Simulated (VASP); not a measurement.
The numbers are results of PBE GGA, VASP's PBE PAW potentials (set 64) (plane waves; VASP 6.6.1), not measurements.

VASP ran on this input.

File KPOINTS:
```
Automatic mesh
0
Gamma
14 14 2
0 0 0
```

POSCAR:
```
Rh, (111) planes slid
1.0
  2.6870060000   0.0000000000   0.0000000000
 -1.3435030000   2.3270150000   0.0000000000
 -0.5038140000  -0.2908770000  19.7453790000
Rh
9
Cartesian
  0.0000006717  -0.0000011635   0.0019745379
  1.3435014469   0.7756723315   2.1959033440
  0.0000002525   1.5513434995   4.3898321500
 -0.0000006289  -0.0000003326   6.5837609561
  1.3435041768   0.7756708354   8.7776897622
 -0.0000015519   1.5513440395  10.9716383136
  0.0000002538   0.0000002075  13.1655671197
  1.3435023724   0.7756713755  15.3594959258
  0.0000011781   1.5513425435  17.5534247318
```

INCAR:
```
! general
SYSTEM =Rh, (111) planes slid
PREC   =Normal
ENCUT  =400   ! plane-wave cut-off (eV)
LREAL  =Auto
LASPH  =.TRUE.   ! aspherical one-centre terms
SYMPREC=1E-4

! electronic loop
EDIFF  =1E-6   ! SCF stop (eV)
NELM   =100   ! most electronic steps
NELMIN =4
ALGO   =Normal   ! blocked Davidson
LMAXMIX=4   ! l cut-off of mixed one-centre charges

! smearing
ISMEAR =1   ! Methfessel-Paxton
SIGMA  =0.1   ! width (eV)

! functional
GGA    =PE   ! PBE

! output
LWAVE  =.FALSE.
LCHARG =.FALSE.
LORBIT =11   ! lm-projected
LVHAR  =.TRUE.
```

POTCAR, in this order: Rh_pv (PBE.64 set). Program: vasp_std. Read from the step before: WAVECAR.

Output of the run:

OUTCAR:
```
 ion  position               nearest neighbor table
   1  0.000  0.000  0.000-   9 2.40   2 2.69   2 2.69   2 2.69   9 2.91   9 2.91
   2  0.694  0.347  0.111-   1 2.69   3 2.69   1 2.69   3 2.69   3 2.69   1 2.69
   3  0.389  0.694  0.222-   2 2.69   4 2.69   4 2.69   2 2.69   4 2.69   2 2.69
   4  0.083  0.042  0.333-   5 2.69   3 2.69   3 2.69   5 2.69   3 2.69   5 2.69
   5  0.778  0.389  0.445-   4 2.69   4 2.69   4 2.69   6 2.69   6 2.69   6 2.69
   6  0.472  0.736  0.556-   7 2.69   7 2.69   7 2.69   5 2.69   5 2.69   5 2.69
   7  0.167  0.083  0.667-   6 2.69   8 2.69   8 2.69   6 2.69   8 2.69   6 2.69
   8  0.861  0.431  0.778-   9 2.69   7 2.69   7 2.69   9 2.69   7 2.69   9 2.69
   9  0.556  0.778  0.889-   1 2.40   8 2.69   8 2.69   8 2.69   1 2.91   1 2.91
  LATTYP: Found a base centered monoclinic cell.
 ALAT       =     4.6540306842
 B/A-ratio  =     0.5773502126
 C/A-ratio  =     4.2444815122
 COS(beta)  =    -0.0294500242
 Subroutine PRICEL returns:
 Original cell was already a primitive cell.
 Subroutine GETGRP returns: Found  4 space group operations
The static configuration has the point symmetry C_1h.
 The point group associated with its full space group is C_2h.
The dynamic configuration has the point symmetry C_1h.
 Subroutine INISYM returns: Found  4 space group operations
 Subroutine IBZKPT returns following result:
 Found    114 irreducible k-points:

 Following reciprocal coordinates:
            Coordinates               Weight
  0.000000  0.000000  0.000000      1.000000
  0.071429  0.000000  0.000000      2.000000
  0.142857 -0.000000  0.000000      2.000000
  0.214286  0.000000 -0.000000      2.000000
  0.285714  0.000000 -0.000000      2.000000
  0.357143  0.000000  0.000000      2.000000
  0.428571  0.000000 -0.000000      2.000000
  0.500000 -0.000000  0.000000      1.000000
  0.000000  0.071429 -0.000000      4.000000
  0.071429  0.071429 -0.000000      4.000000
  0.142857  0.071429  0.000000      4.000000
  0.214286  0.071429  0.000000      4.000000
  0.285714  0.071429  0.000000      4.000000
  0.357143  0.071429  0.000000      4.000000
  0.428571  0.071429 -0.000000      4.000000
  0.000000  0.142857  0.000000      4.000000
  0.071429  0.142857  0.000000      4.000000
  0.142857  0.142857  0.000000      4.000000
  0.214286  0.142857  0.000000      4.000000
  0.285714  0.142857 -0.000000      4.000000
  0.357143  0.142857 -0.000000      4.000000
  0.428571  0.142857  0.000000      2.000000
 -0.071429  0.142857  0.000000      2.000000
  0.000000  0.214286  0.000000      4.000000
  0.071429  0.214286  0.000000      4.000000
  0.142857  0.214286 -0.000000      4.000000
  0.214286  0.214286 -0.000000      4.000000
  0.285714  0.214286  0.000000      4.000000
  0.357143  0.214286 -0.000000      4.000000
 -0.142857  0.214286  0.000000      4.000000
  0.000000  0.285714 -0.000000      4.000000
  0.071429  0.285714 -0.000000      4.000000
  0.142857  0.285714  0.000000      4.000000
  0.214286  0.285714 -0.000000      4.000000
  0.285714  0.285714  0.000000      4.000000
  0.357143  0.285714 -0.000000      2.000000
 -0.214286  0.285714  0.000000      4.000000
 -0.142857  0.285714  0.000000      2.000000
  0.000000  0.357143  0.000000      4.000000
  0.071429  0.357143  0.000000      4.000000
   k-points           NKPTS =    114   k-points in BZ     NKDIM =    114   number of bands    NBANDS=     81
   number of dos      NEDOS =    301   number of ions     NIONS =      9
   total plane-waves  NPLWV =  19208
   dimension x,y,z NGX =    14 NGY =   14 NGZ =   98
   dimension x,y,z NGXF=    28 NGYF=   28 NGZF=  196
   ions per type =               9
   PREC   = normal    normal or accurate (medium, high low for compatibility)
   ISTART =      1    job   : 0-new  1-cont  2-samecut
...
```

### OSZICAR
```
       N       E                     dE             d eps       ncg     rms          rms(c)
DAV:   1    -0.648944944456E+02   -0.64894E+02   -0.20134E-02 24398   0.801E-01    0.726E-01
DAV:   2    -0.665480645049E+02   -0.16536E+01   -0.58906E+00 24230   0.148E+01    0.137E+01
DAV:   3    -0.648884577654E+02    0.16596E+01   -0.49646E+00 24486   0.906E+00    0.311E-01
DAV:   4    -0.648944146604E+02   -0.59569E-02   -0.41025E-02 19034   0.135E+00    0.790E-01
DAV:   5    -0.648895727447E+02    0.48419E-02   -0.15035E-02 19319   0.949E-01    0.125E-01
DAV:   6    -0.648894964001E+02    0.76345E-04   -0.99305E-04 19331   0.267E-01    0.789E-02
DAV:   7    -0.648894522632E+02    0.44137E-04   -0.13803E-04 19184   0.104E-01    0.262E-02
DAV:   8    -0.648894527177E+02   -0.45454E-06   -0.27903E-05 19436   0.451E-02    0.253E-02
DAV:   9    -0.648894502885E+02    0.24292E-05   -0.21788E-05 19409   0.415E-02    0.176E-02
DAV:  10    -0.648894487944E+02    0.14942E-05   -0.55445E-06 11278   0.193E-02    0.382E-03
DAV:  11    -0.648894488758E+02   -0.81476E-07   -0.66758E-07  9364   0.537E-03
   1 F= -.64889449E+02 E0= -.64888147E+02  d E =-.390673E-02
```

### OUTCAR
```
------------------------ aborting loop because EDIFF is reached ----------------------------------------
  FORCE on cell =-STRESS in cart. coord.  units (eV):
  Direction    XX          YY          ZZ          XY          YZ          ZX
  --------------------------------------------------------------------------------------
  Total        4.6607971      3.9275825      6.5676925      0.6349811      1.5190994      2.6311600
  in kB       60.4835795     50.9685878     85.2295312      8.2402059     19.7134888     34.1447980
  external PRESSURE =      65.5605661 kB  Pullay stress =       0.0000000 kB
  volume of cell :      123.46
      direct lattice vectors                 reciprocal lattice vectors
     2.687006000  0.000000000  0.000000000     0.372161432  0.214867545  0.012661199
    -1.343503000  2.327015000  0.000000000     0.000000000  0.429735090  0.006330598
    -0.503814000 -0.290877000 19.745379000     0.000000000  0.000000000  0.050644761
 POSITION                                       TOTAL-FORCE (eV/Angst)
 -----------------------------------------------------------------------------------
      0.00000     -0.00000      0.00197         0.883610      0.510153      1.360408
      1.34350      0.77567      2.19590         0.049447      0.028548     -0.018446
      0.00000      1.55134      4.38983         0.044583      0.025740     -0.005247
     -0.00000     -0.00000      6.58376         0.008272      0.004776     -0.010530
      1.34350      0.77567      8.77769         0.000000      0.000000     -0.000000
     -0.00000      1.55134     10.97164        -0.008272     -0.004776      0.010530
      0.00000      0.00000     13.16557        -0.044583     -0.025740      0.005247
      1.34350      0.77567     15.35950        -0.049447     -0.028548      0.018446
      0.00000      1.55134     17.55342        -0.883610     -0.510153     -1.360408
 -----------------------------------------------------------------------------------
    total drift:                                0.004079      0.003952      0.006974
  FREE ENERGIE OF THE ION-ELECTRON SYSTEM (eV)
  ---------------------------------------------------
  free  energy   TOTEN  =       -64.8894488758 eV

  energy  without entropy=      -64.8855421434  energy(sigma->0) =      -64.88814663

 total charge

# of ion       s       p       d       tot
------------------------------------------
    1        0.418   6.304   7.108  13.830
    2        0.413   6.302   7.076  13.791
    3        0.413   6.302   7.077  13.793
    4        0.413   6.302   7.078  13.793
    5        0.413   6.302   7.078  13.793
    6        0.413   6.302   7.078  13.793
    7        0.413   6.302   7.077  13.793
    8        0.413   6.302   7.076  13.791
    9        0.418   6.304   7.108  13.830
--------------------------------------------------
tot          3.728  56.722  63.756 124.206
```
(Selected blocks of OUTCAR.)

The cell is a supercell, built from Rh (fcc).
